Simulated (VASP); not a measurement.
CrTe2: single point with LDA

The system is CrTe2.

```xyz
6
Lattice="7.6200 0.0000 0.0000 -1.9050 3.2996 0.0000 0.0000 0.0000 6.1300" Properties=species:S:1:pos:R:3 pbc="T T T"
Cr    0.0000    0.0000    0.0000
Cr    3.8100    0.0000    0.0000
Te    0.0000    2.1997    1.5509
Te    3.8100    2.1997    1.5509
Te    1.9050    1.0999    4.5791
Te    5.7150    1.0999    4.5791
```

The cell was built by a generator and isn't the measured one.

```json
{
 "Program": "VASP 6.6.1",
 "Task": "single point",
 "Functional": "LDA",
 "Potentials or basis": "VASP PAW LDA potentials, release 64 (Cr_pv, Te)",
 "Cutoff": "520 eV",
 "k mesh": "6 × 12 × 8",
 "Occupations": "fermi-dirac, width 0.05 eV",
 "Spin": "collinear spin, ferromagnetic start",
 "Starting moments": "[3.0, 3.0, 0.0, 0.0, 0.0, 0.0] μB"
}
```

| Quantity | Value |
| --- | --- |
| Pressure | -5.2 GPa |
| Largest force | 0.399 eV/Å |
| Band gap on the k mesh | none (metal or under the smearing width) |
| Net moment | 4.74 μB per cell |
| Site moments | Cr +2.58; Te -0.14 μB |
| Valence electrons inside the program's atomic spheres | Cr 10.69; Te 3.38 |

Forces in eV/Å, atoms in the order of the input:
```
Cr   0.000  0.000  0.000
Cr   0.000  0.000  0.000
Te   0.000  0.000 -0.399
Te   0.000  0.000 -0.399
Te   0.000  0.000  0.399
Te   0.000  0.000  0.399
```

Stress tensor (GPa, compression positive):
```
-5.22  0.00  0.00
 0.00 -5.22  0.00
 0.00  0.00 -5.02
```

Levels at points of the mesh, in eV from the Fermi level:
Spin up:
| k point | band 23 | band 24 | band 25 | band 26 | band 27 | band 28 | band 29 | band 30 |
| --- | --- | --- | --- | --- | --- | --- | --- | --- |
| (0.00, 0.00, 0.00) | -0.84 | -0.68 | -0.46 | 1.05 | 1.05 | 1.32 | 1.36 | 2.43 |
| (0.50, 0.00, 0.00) | -0.47 | -0.47 | 0.03 | 0.03 | 0.16 | 0.16 | 2.12 | 2.12 |
| (0.00, 0.50, 0.00) | -0.93 | -0.93 | -0.68 | -0.68 | -0.46 | -0.46 | 1.32 | 1.32 |
| (0.50, 0.50, 0.00) | -0.69 | -0.69 | -0.60 | -0.60 | 0.28 | 0.28 | 0.90 | 0.90 |
| (0.00, 0.00, 0.50) | -0.68 | -0.66 | -0.51 | -0.13 | 0.72 | 0.72 | 1.78 | 2.32 |
| (0.50, 0.00, 0.50) | -0.74 | -0.74 | 0.23 | 0.23 | 0.41 | 0.41 | 1.28 | 1.28 |
| (0.00, 0.50, 0.50) | -0.68 | -0.68 | -0.66 | -0.66 | -0.51 | -0.51 | 1.78 | 1.78 |
| (0.50, 0.50, 0.50) | -0.65 | -0.65 | -0.59 | -0.59 | -0.37 | -0.37 | 1.72 | 1.72 |
Spin down:
```tsv
k point	band 18	band 19	band 20	band 21	band 22	band 23	band 24	band 25	band 26	band 27
(0.00, 0.00, 0.00)	-1.49	-1.39	0.64	0.89	0.89	1.02	1.02	1.11	1.30	1.52
(0.50, 0.00, 0.00)	-1.61	-0.56	-0.56	-0.10	-0.10	0.83	0.83	1.61	1.61	1.69
(0.00, 0.50, 0.00)	-2.02	-1.49	-1.49	-1.39	-1.39	0.64	0.64	1.52	1.52	1.67
(0.50, 0.50, 0.00)	-2.69	-1.88	-1.88	-1.32	-1.32	1.24	1.24	1.55	1.55	1.92
(0.00, 0.00, 0.50)	-1.52	-0.85	-0.64	0.48	0.67	0.67	0.88	0.88	1.51	1.59
(0.50, 0.00, 0.50)	-1.58	-0.96	-0.96	-0.55	-0.55	0.83	0.83	1.72	1.72	1.90
(0.00, 0.50, 0.50)	-1.84	-0.85	-0.85	-0.64	-0.64	0.48	0.48	1.51	1.51	1.67
(0.50, 0.50, 0.50)	-2.48	-1.24	-1.24	-1.15	-1.15	1.23	1.23	1.45	1.45	1.59
```

Run time: 25 min on 1 thread of Intel(R) Xeon(R) Platinum 8259CL CPU @ 2.50GHz (Skylake/Cascade Lake) (shared host), peak memory 1.1 GiB.

Caveat: only a ferromagnetic start was run, and an antiferromagnetic order may lie lower in energy. The run has no spin-orbit coupling, so splittings on Te are missing.
